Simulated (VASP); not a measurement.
# Fe (I4/mmm) in VASP: further runs

Runs on Fe. Level: PBE. Tasks: single point.

All numbers are computed with VASP 6.6.1; they aren't measurements. Logs are shortened: lines on timing, memory, paths and dates and some standing lists are left out, and cuts for length are marked.

## 1. The structure

Symmetry: I4/mmm, No. 139, tetragonal system. The conventional cell has a = 2.786 Å, b = 2.786 Å, c = 2.861 Å, α = 90.00°, β = 90.00°, γ = 90.00°. Fe (site symmetry 4/mmm) is surrounded by 12 Fe at 2.43 to 2.79 Å.

The cell was built by a generator and needn't be a form met in nature.

## 2. Single point, PBE, collinear spin, typed start

File INCAR:

```
SYSTEM = Fe
PREC = Accurate
ENCUT = 520
EDIFF = 1E-6
ISMEAR = -1
SIGMA = 0.1
LREAL = .FALSE.
LASPH = .TRUE.
NELM = 150
ALGO = Normal
ISIF = 2
LWAVE = .FALSE.
LCHARG = .FALSE.
ISPIN = 2
MAGMOM = 2.4 2.4
LORBIT = 11
LMAXMIX = 4
GGA = PE
NBANDS = 19
```

File KPOINTS:

```
Automatic mesh
0
G
  12 12 11
  0 0 0
```

File POSCAR:

```
Fe
1.0
    2.7860000000      0.0000000000      0.0000000000
    0.0000000000      2.7860000000      0.0000000000
    0.0000000000      0.0000000000      2.8608000000
Fe
2
Direct
    0.0000000000      0.0000000000      0.0000000000
    0.5000000000      0.5000000000      0.5000000000
```

Potentials or basis: VASP PAW PBE potentials, release 64 (Fe).

On the command line:

```bash
$ cat potpaw_PBE.64/Fe/POTCAR > POTCAR
$ mpirun -np 1 vasp_std > vasp.out
```

OUTCAR:

```text
SYSTEM = Fe
   PREC = Accurate
   ENCUT = 520
   EDIFF = 1E-6
   ISMEAR = -1
   LREAL = .FALSE.
   LASPH = .TRUE.
   NELM = 150
   ISIF = 2
   ISPIN = 2
   LORBIT = 11
   GGA = PE

 ion  position               nearest neighbor table
   1  0.000  0.000  0.000-   2 2.43   2 2.43   2 2.43   2 2.43   2 2.43   2 2.43   2 2.43   2 2.43

   2  0.500  0.500  0.500-   1 2.43   1 2.43   1 2.43   1 2.43   1 2.43   1 2.43   1 2.43   1 2.43

  LATTYP: Found a simple tetragonal cell.
 ALAT       =     2.7860000000
 C/A-ratio  =     1.0268485284

  Lattice vectors:

 A1 = (   2.7860000000,   0.0000000000,   0.0000000000)
 A2 = (   0.0000000000,   2.7860000000,   0.0000000000)
 A3 = (   0.0000000000,   0.0000000000,   2.8608000000)

Analysis of symmetry for initial positions (statically):
=====================================================================
 Subroutine PRICEL returns following result:

  LATTYP: Found a body centered tetragonal cell.
 ALAT       =     2.7860000000
 C/A-ratio  =     1.0268485284

  Lattice vectors:

 A1 = (  -1.3930000000,  -1.3930000000,  -1.4304000000)
 A2 = (   1.3930000000,   1.3930000000,  -1.4304000000)
 A3 = (   1.3930000000,  -1.3930000000,   1.4304000000)

   2 primitive cells build up your supercell.

 Routine SETGRP: Setting up the symmetry group for a
 simple tetragonal supercell.

 Subroutine GETGRP returns: Found 16 space group operations
 (whereof 16 operations were pure point group operations)
 out of a pool of 16 trial point group operations.

The static configuration has the point symmetry D_4h.

Analysis of symmetry for dynamics (positions and initial velocities):
=====================================================================
 Subroutine PRICEL returns following result:

  LATTYP: Found a body centered tetragonal cell.
 ALAT       =     2.7860000000
 C/A-ratio  =     1.0268485284

  Lattice vectors:

 A1 = (  -1.3930000000,  -1.3930000000,  -1.4304000000)
 A2 = (   1.3930000000,   1.3930000000,  -1.4304000000)
 A3 = (   1.3930000000,  -1.3930000000,   1.4304000000)

   2 primitive cells build up your supercell.

 Routine SETGRP: Setting up the symmetry group for a
 simple tetragonal supercell.

 Subroutine GETGRP returns: Found 16 space group operations
 (whereof 16 operations were pure point group operations)
 out of a pool of 16 trial point group operations.

The dynamic configuration has the point symmetry D_4h.

Analysis of structural, dynamic, and magnetic symmetry:
=====================================================================
 Subroutine PRICEL returns following result:

  LATTYP: Found a body centered tetragonal cell.
 ALAT       =     2.7860000000
 C/A-ratio  =     1.0268485284

  Lattice vectors:

 A1 = (  -1.3930000000,  -1.3930000000,  -1.4304000000)
 A2 = (   1.3930000000,   1.3930000000,  -1.4304000000)
 A3 = (   1.3930000000,  -1.3930000000,   1.4304000000)

   2 primitive cells build up your supercell.

 Routine SETGRP: Setting up the symmetry group for a
 simple tetragonal supercell.

 Subroutine GETGRP returns: Found 16 space group operations
 (whereof 16 operations were pure point group operations)
 out of a pool of 16 trial point group operations.

The overall configuration has the point symmetry D_4h.

 Subroutine INISYM returns: Found 16 space group operations
 (whereof 16 operations are pure point group operations),
 and found     2 'primitive' translations

----------------------------------------------------------------------------------------

                                     Primitive cell

  volume of cell :      11.1025

  direct lattice vectors                    reciprocal lattice vectors
    -1.393000000 -1.393000000 -1.430400000    -0.000000000 -0.358937545 -0.349552573
     1.393000000  1.393000000 -1.430400000     0.358937545  0.000000000 -0.349552573
     1.393000000 -1.393000000  1.430400000     0.358937545 -0.358937545  0.000000000

  length of vectors
     2.434531199  2.434531199  2.434531199     0.501022117  0.501022117  0.507614344

  position of ions in fractional coordinates (direct lattice)
     0.000000000  0.000000000  0.000000000

  ion indices of the primitive-cell ions
   primitive index   ion index
                 1           1

----------------------------------------------------------------------------------------

 KPOINTS: Automatic mesh

Automatic generation of k-mesh.
 Grid dimensions read from file:
 generate k-points for:   12   12   11

 Generating k-lattice:

  Cartesian coordinates                     Fractional coordinates (reciprocal lattice)
     0.029911462  0.000000000  0.000000000     0.083333333  0.000000000  0.000000000
     0.000000000  0.029911462  0.000000000     0.000000000  0.083333333  0.000000000
     0.000000000  0.000000000  0.031777507     0.000000000  0.000000000  0.090909091

  Length of vectors
     0.029911462  0.029911462  0.031777507

  Shift w.r.t. Gamma in fractional coordinates (k-lattice)
     0.000000000  0.000000000  0.000000000

 Subroutine IBZKPT returns following result:
 ===========================================

 Found    168 irreducible k-points:

 Following reciprocal coordinates:
            Coordinates               Weight
  0.000000  0.000000  0.000000      1.000000
  0.083333  0.000000  0.000000      4.000000
  0.166667  0.000000  0.000000      4.000000
  0.250000  0.000000  0.000000      4.000000
  0.333333  0.000000  0.000000      4.000000
  0.416667  0.000000  0.000000      4.000000
[... 16 lines left out ...]
  0.333333  0.333333  0.000000      4.000000
  0.416667  0.333333  0.000000      8.000000
 [... further k-points ...]
   k-points           NKPTS =    168   k-points in BZ     NKDIM =    168   number of bands    NBANDS=     19
   number of dos      NEDOS =    301   number of ions     NIONS =      2
   total plane-waves  NPLWV =  13824
   dimension x,y,z NGX =    24 NGY =   24 NGZ =   24
   dimension x,y,z NGXF=    48 NGYF=   48 NGZF=   48
   ions per type =               2
   NGX,Y,Z   is equivalent  to a cutoff of  14.32, 14.32, 13.95 a.u.
   NGXF,Y,Z  is equivalent  to a cutoff of  28.64, 28.64, 27.89 a.u.
 SYSTEM =  Fe
   PREC   = accura    normal or accurate (medium, high low for compatibility)
   ISTART =      0    job   : 0-new  1-cont  2-samecut
   ICHARG =      2    charge: 1-file 2-atom 10-const
   ISPIN  =      2    spin polarized calculation?
   LNONCOLLINEAR =      F non collinear calculations
   LSORBIT =      F    spin-orbit coupling
   LASPH  =      T    aspherical Exc in radial PAW
   ENCUT  =  520.0 eV  38.22 Ry    6.18 a.u.   5.18  5.18  5.32*2*pi/ulx,y,z
   NELM   =    150;   NELMIN=  2; NELMDL= -5     # of ELM steps
   EDIFF  = 0.1E-05   stopping-criterion for ELM
   LREAL  =      F    real-space projection
   EDIFFG = 0.1E-04   stopping-criterion for IOM
   NSW    =      0    number of steps for IOM
   IBRION =     -1    ionic relax: 0-MD 1-quasi-New 2-CG
   NFREE  =      0    steps in history (QN), initial steepest desc. (CG)
   ISIF   =      2    stress and relaxation
   ISYM   =      2    0-nonsym 1-usesym 2-fastsym
   POTIM  = 0.5000    time-step for ionic-motion
   TEBEG  =    0.0;   TEEND  =   0.0 temperature during run
   PSTRESS=    0.0 pullay stress
   NELECT =      16.0000    total number of electrons
   NUPDOWN=      -1.0000    fix difference up-down
   EMIN   =  10.00;   EMAX   =-10.00  energy-range for DOS
   EFERMI =   0.00;   METHOD = LEGACY
   ISMEAR =    -1;   SIGMA  =   0.10  broadening in eV -4-tet -1-fermi 0-gaus
   EFERMI_NEDOS =   21; number of points for ismear=-14 and -15
   IALGO  =     38    algorithm
   IMIX   =      4    mixing-type and parameters
     AMIX     =   0.40;   BMIX     =  1.00
     AMIX_MAG =   1.60;   BMIX_MAG =  1.00
  volume/ion in A,a.u.               =      11.10        74.92
  Fermi-wavevector in a.u.,A,eV,Ry     =   1.467681  2.773514 29.308128  2.154087
  Thomas-Fermi vector in A             =   2.583269
   LORBIT       =     11    0 simple, 1 ext, 2 COOP (PROOUT), +10 PAW based schemes
   GGA     = PE    functional components
   LHFCALC =     F    Hartree Fock is set to
   AEXX    =    0.0000 exact exchange contribution
   IVDW    =     0    specifies the selected vdW correction
   LEPSILON=     F    determine dielectric tensor
   LRPA    =     F    only Hartree local field effects (RPA)
 spin polarized calculation
  energy-cutoff  :      520.00
  volume of cell :       22.20
 maximum number of plane-waves:       624
 NGX is ok and might be reduce to    24
   NGX = 11   NGY = 11   NGZ = 11

 number of electron      16.0000004 magnetization       4.2884581

 Free energy of the ion-electron system (eV)
  ---------------------------------------------------
  ext. energy  EPLUGINS =         0.00000000
  ---------------------------------------------------
  free energy    TOTEN  =       -16.50778565 eV

  energy without entropy =      -16.44720042  energy(sigma->0) =      -16.47749303

 E-fermi :   6.0858     XC(G=0): -13.2485

 val. band max:        6.0757241115   @ k =   0.2500   0.0833   0.0909
 cond. band min:       6.0897879213   @ k =   0.5000   0.4167   0.0909
 fundamental gap:      0.0140638098
 Fermi energy:         6.0857828511

 spin component 1

 k-point     1 :       0.0000    0.0000    0.0000
  band No.  band energies     occupation
      1      -2.5078      1.00000
      2       1.0497      1.00000
      3       1.1159      1.00000
      4       3.6843      1.00000
      5       3.6843      1.00000
      6       3.8246      1.00000
[... 505 lines left out ...]
      6       4.3956      1.00000
[... 11 lines left out ...]
     18      26.5302      0.00000
     19      30.3940      0.00000

 [... further k-points ...]

 spin component 2

 k-point     1 :       0.0000    0.0000    0.0000
  band No.  band energies     occupation
      1      -2.3322      1.00000
      2       2.8450      1.00000
      3       2.9083      1.00000
      4       5.5191      0.99655
      5       5.5191      0.99655
      6       5.7194      0.97502
[... 505 lines left out ...]
      6       5.6107      0.99143
[... 11 lines left out ...]
     18      27.1375      0.00000
     19      30.8565      0.00000

 [... further k-points ...]

------------------------ aborting loop because EDIFF is reached ----------------------------------------

  FORCE on cell =-STRESS in cart. coord.  units (eV):
  Direction    XX          YY          ZZ          XY          YZ          ZX
  --------------------------------------------------------------------------------------
  -------------------------------------------------------------------------------------
  Total        0.7675006      0.7675006      0.3071659      0.0000000      0.0000000      0.0000000
  in kB       55.3782920     55.3782920     22.1632725      0.0000000      0.0000000      0.0000000
  external PRESSURE =      44.3066188 kB  Pullay stress =       0.0000000 kB

 VOLUME and BASIS-vectors are now :
 -----------------------------------------------------------------------------
  energy-cutoff  :      520.00
  volume of cell :       22.20
      direct lattice vectors                 reciprocal lattice vectors
     2.786000000  0.000000000  0.000000000     0.358937545  0.000000000  0.000000000
     0.000000000  2.786000000  0.000000000     0.000000000  0.358937545  0.000000000
     0.000000000  0.000000000  2.860800000     0.000000000  0.000000000  0.349552573

 POSITION                                       TOTAL-FORCE (eV/Angst)
 -----------------------------------------------------------------------------------
      0.00000      0.00000      0.00000         0.000000     -0.000000     -0.000000
      1.39300      1.39300      1.43040        -0.000000      0.000000      0.000000
 -----------------------------------------------------------------------------------
    total drift:                                0.000000      0.000000     -0.000000

  FREE ENERGIE OF THE ION-ELECTRON SYSTEM (eV)
  ---------------------------------------------------
  free  energy   TOTEN  =       -16.5077856452 eV

  energy  without entropy=      -16.4472004155  energy(sigma->0) =      -16.47749303

 total charge

# of ion       s       p       d       tot
------------------------------------------
    1        0.498   0.562   6.257   7.317
    2        0.498   0.562   6.257   7.317
--------------------------------------------------
tot          0.995   1.124  12.515  14.634

 magnetization (x)

# of ion       s       p       d       tot
------------------------------------------
    1       -0.013  -0.054   2.203   2.137
    2       -0.013  -0.054   2.203   2.137
--------------------------------------------------
tot         -0.025  -0.108   4.407   4.273
```

Run time: 62 s. Hardware: 1 thread of Intel Xeon Platinum 8488C (Sapphire Rapids), shared host; peak memory 0.22 GiB.

What came out:

* Free energy: -16.5078 eV
* Pressure: 4.4 GPa
* Band gap on the k mesh: none (metal or under the smearing width)
* Net moment: 4.29 μB per cell
* Site moments: Fe +2.14 μB
* Valence electrons inside the program's atomic spheres: Fe 7.32

Levels at points of the mesh, in eV from the Fermi level:
Spin up:
```
           k point  band 6  band 7  band 8  band 9  band 10  band 11  band 12  band 13  band 14  band 15
(0.00, 0.00, 0.00)   -2.26   -1.18   -1.04    0.11     0.17     0.17     9.39    10.43    10.43    15.55
(0.50, 0.00, 0.00)   -1.99   -1.88   -1.88   -1.14    -1.14     0.35     0.35    16.86    16.86    17.59
(0.50, 0.50, 0.00)   -0.94   -0.84   -0.84    0.45     0.45     0.64     0.64     7.74     7.74    18.16
```
Spin down:
```tsv
k point	band 4	band 5	band 6	band 7	band 8	band 9
(0.00, 0.00, 0.00)	-0.57	-0.57	-0.37	1.50	1.71	2.26
(0.50, 0.00, 0.00)	-0.87	-0.23	-0.23	-0.05	-0.05	0.82
(0.50, 0.50, 0.00)	-1.98	0.77	0.77	1.61	1.61	1.93
```

## 3. Single point, PBE, collinear spin, typed start

This run uses another cell than the first one, of 11.20 Å³/atom, 1.009 times its volume.

File INCAR:

```
PREC = Accurate
ENCUT = 520
EDIFF = 1E-6
ISMEAR = -1
SIGMA = 0.1
LREAL = F
LASPH = T
NELM = 150
ALGO = Normal
ISIF = 2
LWAVE = F
LCHARG = F
ISPIN = 2
MAGMOM = 2.4 2.4
LORBIT = 11
LMAXMIX = 4
GGA = PE
NBANDS = 19
```

File KPOINTS:

```
Automatic mesh
0
Gamma
  12 12 11
```

POSCAR: that of step 2 with these lines changed.

```diff
@@ -4,3 +4,3 @@
     0.0000000000      2.7860000000      0.0000000000
-    0.0000000000      0.0000000000      2.8608000000
+    0.0000000000      0.0000000000      2.8854722427
 Fe
```

Potentials or basis: VASP PAW PBE potentials, release 64 (Fe).

On the command line:

```bash
$ cat potpaw_PBE.64/Fe/POTCAR > POTCAR
$ mpirun -np 1 vasp_std > vasp.out
```

Wall time 68 s (1 thread of Intel Xeon Platinum 8488C (Sapphire Rapids), shared host); peak memory 0.22 GiB.

The run converged. Its results:

| Item | Value |
| --- | --- |
| Free energy | -16.5090 eV |
| Pressure | 2.7 GPa |
| Band gap on the k mesh | none (metal or under the smearing width) |
| Net moment | 4.32 μB per cell |
| Site moments | Fe +2.15 μB |
| Valence electrons inside the program's atomic spheres | Fe 7.30 |

Stress tensor (GPa, compression positive):
```
 4.14  0.00  0.00
 0.00  4.14  0.00
 0.00  0.00 -0.14
```

Levels at points of the mesh, in eV from the Fermi level:
Spin up:
```tsv
k point	band 7	band 8	band 9	band 10	band 11	band 12	band 13	band 14
(0.00, 0.00, 0.00)	-1.20	-1.02	0.08	0.16	0.16	9.12	10.48	10.48
(0.50, 0.00, 0.00)	-1.86	-1.86	-1.14	-1.14	0.36	0.36	16.59	16.59
(0.50, 0.50, 0.00)	-0.83	-0.83	0.44	0.44	0.70	0.70	7.73	7.73
```
Spin down:
```csv
k point,band 4,band 5,band 6,band 7,band 8,band 9
"(0.00, 0.00, 0.00)",-0.55,-0.55,-0.29,1.48,1.75,2.26
"(0.50, 0.00, 0.00)",-0.82,-0.24,-0.24,0.00,0.00,0.83
"(0.50, 0.50, 0.00)",-1.97,0.82,0.82,1.66,1.66,1.95
```
